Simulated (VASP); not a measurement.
A cell of ZrN (rock salt) near equilibrium:

```
ZrN
1.0
    0.00000     2.27706     2.27706
    2.27706     0.00000     2.27706
    2.27706     2.27706     0.00000
Zr N
1 1
Direct
  0.00000   0.00000   0.00000
  0.50000   0.50000   0.50000
```

Computed with PBEsol GGA, VASP's PBE PAW potentials (set 64) (plane waves; VASP).

```tsv
run	ΔE (meV/atom)	σxx	σyy	σzz	largest shear component, with its sign (GPa)
as it is	0.0	-0.14	-0.14	-0.14	0.00
after one change	9.5	8.50	8.50	8.50	0.00
```
Stress is in GPa, positive when the cell is compressed.

Q: Name the change that produced these shifts.
A) isotropic strain of -1.0 %
B) biaxial strain of -2.0 % in the xy plane
C) isotropic strain of +2.0 %
D) biaxial strain of +2.0 % in the yz plane

A: A, isotropic strain of -1.0 %

The compound is ZrN in the rock salt structure. The electron count is odd and the run is not spin-polarised, which forces a metal.
